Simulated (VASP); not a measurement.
Calculation: PBE GGA, VASP's PBE PAW potentials (set 64) (plane waves; VASP).

Input for VASP

### INCAR
```
ALGO  =  Normal
EDIFF  =  1E-6
ENCUT  =  400
GGA  =  PE
ISIF  =  2
ISMEAR  =  0
LASPH  =  .TRUE.
LCHARG  =  .FALSE.
LMAXMIX  =  4
LREAL  =  .FALSE.
LWAVE  =  .FALSE.
NELM  =  100
PREC  =  Accurate
SIGMA  =  0.05
SYSTEM  =  Ba(MgP)2
```

KPOINTS:
```
Automatic mesh
0
Gamma
5 5 3
0 0 0
```

POSCAR:
```
Ba(MgP)2
1
    4.3742800000     0.0000000000     0.0000000000
   -2.1871400000     3.7882380000     0.0000000000
    0.0000000000     0.0000000000     7.6266900000
Ba Mg P
1 2 2
Direct
  0.0000000000   0.0000000000   0.0000000000
  0.6666670000   0.3333330000   0.3781400000
  0.3333330000   0.6666670000   0.6218600000
  0.6666670000   0.3333330000   0.7212500000
  0.3333330000   0.6666670000   0.2787500000
```

POTCAR, in this order: Ba_sv Mg P (PBE.64 set). Program: vasp_std.

The run wrote:

OUTCAR:
```
 ion  position               nearest neighbor table
   1  0.000  0.000  0.000-   4 3.30   5 3.30   4 3.30   5 3.30   4 3.30   5 3.30   2 3.83   3 3.83
                             3 3.83   2 3.83   2 3.83   3 3.83
   2  0.667  0.333  0.378-   4 2.62   5 2.64   5 2.64   5 2.64   3 3.14   3 3.14   3 3.14   1 3.83
                             1 3.83   1 3.83
   3  0.333  0.667  0.622-   5 2.62   4 2.64   4 2.64   4 2.64   2 3.14   2 3.14   2 3.14   1 3.83
                             1 3.83   1 3.83
   4  0.667  0.333  0.721-   2 2.62   3 2.64   3 2.64   3 2.64   1 3.30   1 3.30   1 3.30
   5  0.333  0.667  0.279-   3 2.62   2 2.64   2 2.64   2 2.64   1 3.30   1 3.30   1 3.30
  LATTYP: Found a hexagonal cell.
 ALAT       =     4.3742800000
 C/A-ratio  =     1.7435303639
 Subroutine PRICEL returns:
 Original cell was already a primitive cell.
 Subroutine GETGRP returns: Found 12 space group operations
The static configuration has the point symmetry D_3d.
The dynamic configuration has the point symmetry D_3d.
 Subroutine INISYM returns: Found 12 space group operations
 Subroutine IBZKPT returns following result:
 Found     12 irreducible k-points:

 Following reciprocal coordinates:
            Coordinates               Weight
  0.000000  0.000000  0.000000      1.000000
  0.200000 -0.000000  0.000000      6.000000
...
```

OSZICAR:
```
       N       E                     dE             d eps       ncg     rms          rms(c)
DAV:   1     0.990925035369E+02    0.99093E+02   -0.82487E+03   384   0.100E+03
DAV:   2    -0.151374321710E+02   -0.11423E+03   -0.11222E+03   568   0.174E+02
DAV:   3    -0.215613269097E+02   -0.64239E+01   -0.64201E+01   536   0.476E+01
DAV:   4    -0.216718552268E+02   -0.11053E+00   -0.11052E+00   608   0.629E+00
DAV:   5    -0.216753800137E+02   -0.35248E-02   -0.35248E-02   576   0.737E-01    0.635E+00
DAV:   6    -0.204826172843E+02    0.11928E+01   -0.33957E+00   384   0.680E+00    0.419E+00
DAV:   7    -0.203978659435E+02    0.84751E-01   -0.72420E-01   536   0.348E+00    0.202E+00
DAV:   8    -0.204001940605E+02   -0.23281E-02   -0.56335E-02   528   0.131E+00    0.272E-01
DAV:   9    -0.204003951300E+02   -0.20107E-03   -0.62138E-03   536   0.408E-01    0.164E-01
DAV:  10    -0.204010233036E+02   -0.62817E-03   -0.74588E-04   576   0.175E-01    0.460E-02
DAV:  11    -0.204011519934E+02   -0.12869E-03   -0.18243E-04   496   0.882E-02    0.180E-02
DAV:  12    -0.204011535015E+02   -0.15081E-05   -0.62982E-06   592   0.142E-02    0.903E-03
DAV:  13    -0.204011578559E+02   -0.43544E-05   -0.62814E-06   480   0.148E-02    0.176E-03
DAV:  14    -0.204011580146E+02   -0.15867E-06   -0.23621E-07   424   0.285E-03
   1 F= -.20401158E+02 E0= -.20401158E+02  d E =-.162345E-16
```

File OUTCAR:
```
------------------------ aborting loop because EDIFF is reached ----------------------------------------
  FORCE on cell =-STRESS in cart. coord.  units (eV):
  Direction    XX          YY          ZZ          XY          YZ          ZX
  --------------------------------------------------------------------------------------
  Total        0.3084228      0.3084228      0.2166385      0.0000000      0.0000000     -0.0000000
  in kB        3.9100031      3.9100039      2.7464160      0.0000000      0.0000000     -0.0000000
  external PRESSURE =       3.5221410 kB  Pullay stress =       0.0000000 kB
  volume of cell :      126.38
      direct lattice vectors                 reciprocal lattice vectors
     4.374280000  0.000000000  0.000000000     0.228609051  0.131987483  0.000000000
    -2.187140000  3.788238000  0.000000000     0.000000000  0.263974967  0.000000000
     0.000000000  0.000000000  7.626690000     0.000000000  0.000000000  0.131118480
 POSITION                                       TOTAL-FORCE (eV/Angst)
 -----------------------------------------------------------------------------------
      0.00000      0.00000      0.00000        -0.000000      0.000000      0.000000
      2.18714      1.26274      2.88396        -0.000000      0.000000     -0.044601
     -0.00000      2.52549      4.74273        -0.000000      0.000000      0.044601
      2.18714      1.26274      5.50075         0.000000      0.000000      0.112979
     -0.00000      2.52549      2.12594         0.000000      0.000000     -0.112979
 -----------------------------------------------------------------------------------
    total drift:                                0.000000      0.000000      0.000000
  FREE ENERGIE OF THE ION-ELECTRON SYSTEM (eV)
  ---------------------------------------------------
  free  energy   TOTEN  =       -20.4011580146 eV

  energy  without entropy=      -20.4011580146  energy(sigma->0) =      -20.40115801
```
(Selected blocks of OUTCAR.)

The structure comes from a computed database's BaMg2P2 entry (P-3m1); how it stands against other phases isn't given here. The cell was not relaxed at this level.
